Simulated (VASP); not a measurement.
These are PBEsol GGA, VASP's PBE PAW potentials (set 64) (plane waves; VASP) values and carry that method's errors.

VASP ran on this input.

**POSCAR**
```
SiC
3.077470
  0.9999998683   0.0000000000   0.0000000000
 -0.4999999342   0.8660253750   0.0000000000
  0.0000000000   0.0000000000   1.6411592629
Si C
2 2
Cartesian
 -0.0000005000   0.5773505387   0.8199021849
  0.5000004342   0.2886748363   1.6404818163
 -0.0000005000   0.5773505387   1.4366918016
  0.5000004342   0.2886748363   0.6161121702
```

KPOINTS:
```
Automatic mesh
0
Gamma
9 9 5
0 0 0
```

### INCAR
```
# general
SYSTEM    =  SiC
PREC      =  Accurate
ENCUT     =  520
LREAL     =  F
LASPH     =  T

# electronic loop
EDIFF     =  1E-7
NELM      =  100
ALGO      =  Normal

# smearing
ISMEAR    =  0
SIGMA     =  0.01

# functional
GGA       =  PS

# ions
ISIF      =  2

# output
LWAVE     =  F
LCHARG    =  F

# other
LCALCPOL  =  T
DIPOL     =  0.123 0.137 0.151
```

POTCAR, in this order: Si C (PBE.64 set). Program: vasp_std.

The run wrote:

**OUTCAR**
```
 ion  position               nearest neighbor table
   1  0.333  0.667  0.500-   4 1.88   4 1.88   4 1.88   3 1.90   2 3.09   2 3.09   2 3.09   2 3.09
                             2 3.09   2 3.09
   2  0.667  0.333  1.000-   3 1.88   3 1.88   3 1.88   4 1.90   1 3.09   1 3.09   1 3.09   1 3.09
                             1 3.09   1 3.09
   3  0.333  0.667  0.875-   2 1.88   2 1.88   2 1.88   1 1.90
   4  0.667  0.333  0.375-   1 1.88   1 1.88   1 1.88   2 1.90
  LATTYP: Found a hexagonal cell.
 ALAT       =     3.0774695948
 C/A-ratio  =     1.6411594790
 Subroutine PRICEL returns:
 Original cell was already a primitive cell.
 Subroutine GETGRP returns: Found 12 space group operations
The static configuration has the point symmetry C_3v.
 The point group associated with its full space group is C_6v.
The dynamic configuration has the point symmetry C_3v.
 Subroutine INISYM returns: Found 12 space group operations
 Subroutine IBZKPT returns following result:
 Found     36 irreducible k-points:

 Following reciprocal coordinates:
            Coordinates               Weight
  0.000000  0.000000  0.000000      1.000000
  0.111111 -0.000000  0.000000      6.000000
  0.222222 -0.000000  0.000000      6.000000
  0.333333  0.000000  0.000000      6.000000
  0.444444 -0.000000  0.000000      6.000000
  0.111111  0.111111  0.000000      6.000000
  0.222222  0.111111  0.000000     12.000000
  0.333333  0.111111  0.000000     12.000000
  0.444444  0.111111  0.000000      6.000000
  0.222222  0.222222  0.000000      6.000000
  0.333333  0.222222  0.000000     12.000000
  0.333333  0.333333  0.000000      2.000000
  0.000000  0.000000  0.200000      2.000000
  0.111111 -0.000000  0.200000     12.000000
  0.222222 -0.000000  0.200000     12.000000
  0.333333  0.000000  0.200000     12.000000
  0.444444 -0.000000  0.200000     12.000000
  0.111111  0.111111  0.200000     12.000000
...
```

File OSZICAR:
```
       N       E                     dE             d eps       ncg     rms          rms(c)
DAV:   1     0.356625982484E+02    0.35663E+02   -0.75063E+03   864   0.120E+03
DAV:   2    -0.323437610124E+02   -0.68006E+02   -0.63041E+02  1240   0.191E+02
DAV:   3    -0.353893178109E+02   -0.30456E+01   -0.30338E+01  1120   0.408E+01
DAV:   4    -0.354233253273E+02   -0.34008E-01   -0.33969E-01  1064   0.501E+00
DAV:   5    -0.354239369053E+02   -0.61158E-03   -0.61139E-03  1108   0.639E-01    0.124E+01
DAV:   6    -0.319777575347E+02    0.34462E+01   -0.98970E+00  1056   0.199E+01    0.563E+00
DAV:   7    -0.318510931536E+02    0.12666E+00   -0.86456E-01  1116   0.619E+00    0.239E+00
DAV:   8    -0.318237234353E+02    0.27370E-01   -0.49747E-02  1032   0.162E+00    0.507E-01
DAV:   9    -0.318216551470E+02    0.20683E-02   -0.55905E-03  1060   0.552E-01    0.128E-01
DAV:  10    -0.318217631869E+02   -0.10804E-03   -0.42612E-04  1036   0.154E-01    0.506E-02
DAV:  11    -0.318217622227E+02    0.96418E-06   -0.46421E-05  1068   0.546E-02    0.105E-02
DAV:  12    -0.318217625457E+02   -0.32295E-06   -0.21014E-06  1064   0.111E-02    0.243E-03
DAV:  13    -0.318217627084E+02   -0.16276E-06   -0.11236E-07   760   0.252E-03    0.128E-03
DAV:  14    -0.318217627246E+02   -0.16220E-07   -0.11282E-08   600   0.934E-04
   1 F= -.31821763E+02 E0= -.31821763E+02  d E =-.646157E-51
```

File OUTCAR:
```
------------------------ aborting loop because EDIFF is reached ----------------------------------------
  FORCE on cell =-STRESS in cart. coord.  units (eV):
  Direction    XX          YY          ZZ          XY          YZ          ZX
  --------------------------------------------------------------------------------------
  Total        0.0060871      0.0060871     -0.0055094      0.0000000      0.0000000      0.0000000
  in kB        0.2354288      0.2354289     -0.2130846      0.0000000      0.0000000      0.0000000
  external PRESSURE =       0.0859244 kB  Pullay stress =       0.0000000 kB
  volume of cell :       41.43
      direct lattice vectors                 reciprocal lattice vectors
     3.077469595  0.000000000  0.000000000     0.324942284  0.187605497  0.000000000
    -1.538734797  2.665167111  0.000000000     0.000000000  0.375210994  0.000000000
     0.000000000  0.000000000  5.050618397     0.000000000  0.000000000  0.197995556
 POSITION                                       TOTAL-FORCE (eV/Angst)
 -----------------------------------------------------------------------------------
     -0.00000      1.77678      2.52322         0.000000     -0.000000      0.001871
      1.53874      0.88839      5.04853         0.000000      0.000000      0.001871
     -0.00000      1.77678      4.42138         0.000000     -0.000000     -0.001871
      1.53874      0.88839      1.89607        -0.000000     -0.000000     -0.001871
 -----------------------------------------------------------------------------------
    total drift:                                0.000055     -0.000032     -0.000070
  FREE ENERGIE OF THE ION-ELECTRON SYSTEM (eV)
  ---------------------------------------------------
  free  energy   TOTEN  =       -31.8217627246 eV

  energy  without entropy=      -31.8217627246  energy(sigma->0) =      -31.82176272

            Ionic dipole moment: p[ion]=(    -2.68355    -5.84205     2.94956 ) |e| Angst

 Total electronic dipole moment: p[elc]=(     0.00000    -0.00001    -0.12295 ) |e| Angst
```
(Selected blocks of OUTCAR.)

**OUTCAR**
```
 val. band max:        8.1919839420   @ k =   0.0000   0.0000   0.0000

 cond. band min:      10.3085191528   @ k =   0.3333   0.3333   0.0000


 Fermi energy:         8.2955914408

 k-point     1 :       0.0000    0.0000    0.0000
  band No.  band energies     occupation
      1      -7.3861      2.00000
      2      -3.7878      2.00000
      3      -0.5623      2.00000
      4       6.8707      2.00000
      5       6.8707      2.00000
      6       8.0792      2.00000
      7       8.1919      2.00000
      8       8.1920      2.00000
      9      12.9204      0.00000
     10      14.3271      0.00000
     11      14.7774      0.00000
     12      14.7774      0.00000

 k-point     2 :       0.1111   -0.0000    0.0000
  band No.  band energies     occupation
      1      -7.1715      2.00000
      2      -3.6049      2.00000
      3      -0.3641      2.00000
      4       5.7277      2.00000
      5       6.5129      2.00000
      6       7.4086      2.00000
      7       7.9309      2.00000
      8       8.0696      2.00000
      9      13.3700      0.00000
     10      14.3904      0.00000
     11      14.9325      0.00000
     12      15.2024      0.00000

 k-point     3 :       0.2222   -0.0000    0.0000
  band No.  band energies     occupation
      1      -6.5381      2.00000
      2      -3.0879      2.00000
      3       0.1968      2.00000
      4       3.5743      2.00000
      5       5.7006      2.00000
      6       5.8218      2.00000
      7       7.3819      2.00000
      8       7.6961      2.00000
      9      12.4005      0.00000
     10      14.3195      0.00000
     11      15.2849      0.00000
     12      15.7684      0.00000

 k-point     4 :       0.3333    0.0000    0.0000
  band No.  band energies     occupation
      1      -5.5300      2.00000
      2      -2.4175      2.00000
      3       0.7263      2.00000
      4       1.9134      2.00000
      5       3.8147      2.00000
      6       5.2229      2.00000
...
```

The structure comes from a computed database's SiC entry (P6_3mc); how it stands against other phases isn't given here. It was relaxed first.
